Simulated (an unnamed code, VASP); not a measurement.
**Two plane-wave programs on Sc2CS2**

Contents of INCAR:

```
PREC = Accurate
ENCUT = 520
EDIFF = 1E-6
ISMEAR = 0
SIGMA = 0.1
LREAL = False
LASPH = True
NELM = 100
ALGO = Fast
ISIF = 2
LWAVE = False
LCHARG = True
LDIPOL = True
IDIPOL = 3
DIPOL = 0.5 0.5 0.500
GGA = PE
IVDW = 12
LELF = True
LVHAR = True
LVACPOTAV = True
NBANDS = 27
```

KPOINTS

```
regular mesh
0
Gamma
  6 6 1
```

The input POSCAR:

```
Sc2CS2
1.0
    3.2518000000      0.0000000000      0.0000000000
   -1.6259000000      2.8161414080      0.0000000000
    0.0000000000      0.0000000000     34.0000000000
Sc C S
2 1 2
Direct
    0.3333333333      0.6666666667      0.5385660534
    0.6666666667      0.3333333333      0.4614339466
    0.0000000000      0.0000000000      0.5000000000
    0.6666666667      0.3333333333      0.5920620157
    0.3333333333      0.6666666667      0.4079379843
```

Input for the unnamed code:

```yaml
crystal:
  lattice:
    - [3.2518, 0.0, 0.0]
    - [-1.6259, 2.816141408, 0.0]
    - [0.0, 0.0, 34.0]
  atoms:
    - { symbol: Sc, position: [0.3333333333, 0.6666666667, 0.5385660534] }
    - { symbol: Sc, position: [0.6666666667, 0.3333333333, 0.4614339466] }
    - { symbol: C, position: [0.0, 0.0, 0.5] }
    - { symbol: S, position: [0.6666666667, 0.3333333333, 0.5920620157] }
    - { symbol: S, position: [0.3333333333, 0.6666666667, 0.4079379843] }
  periodic: [true, true, false]
basis:
  ecutwfc: 420
kpoints:
  mp_grid: { grid: [6, 6, 1] }
hamiltonian:
  xc: pbe
  dispersion: d3bj
scf:
  occupations: { method: gaussian, width: 0.1 }
output:
  forces: true
  stress: true
  eigenvalues: true
```

The cell was built by a generator and needn't be a form met in nature.

Alike in both runs: task single point; functional PBE; dispersion D3(BJ); k mesh 6 × 6 × 1; occupations gaussian, width 0.1 eV; no spin polarisation.

|  | VASP | unnamed code |
| --- | --- | --- |
| version | VASP 6.6.1 | unnamed code |
| potentials or method | VASP PAW PBE potentials, release 64 (Sc_sv, C, S) | scalar-relativistic, plane waves, PAW |
| plane-wave cutoff (eV) | 520 | 420 |
| valence electrons in the cell | 38 | 38 |

|  | VASP | unnamed code | unnamed code less VASP |
| --- | --- | --- | --- |
| gap on the k mesh at the Fermi level (eV) | none | none | - |
| rms of the force components (eV/Å) | 0.172 | 0.167 | -0.0050 |
| work function, face that differs most (eV) | 6.83 | 6.84 | +0.016 |

Atom by atom the forces differ by 0.014 eV/Å (rms over components). A gap of «none» marks a metal or a gap that the smearing closes. The functional is the same, so the differences come from potentials, cutoffs and numerics. The unnamed code warned: «slab_cell_height_set».

Caveats: the k mesh is coarse (spacing up to 0.37 Å⁻¹), so the values aren't converged.
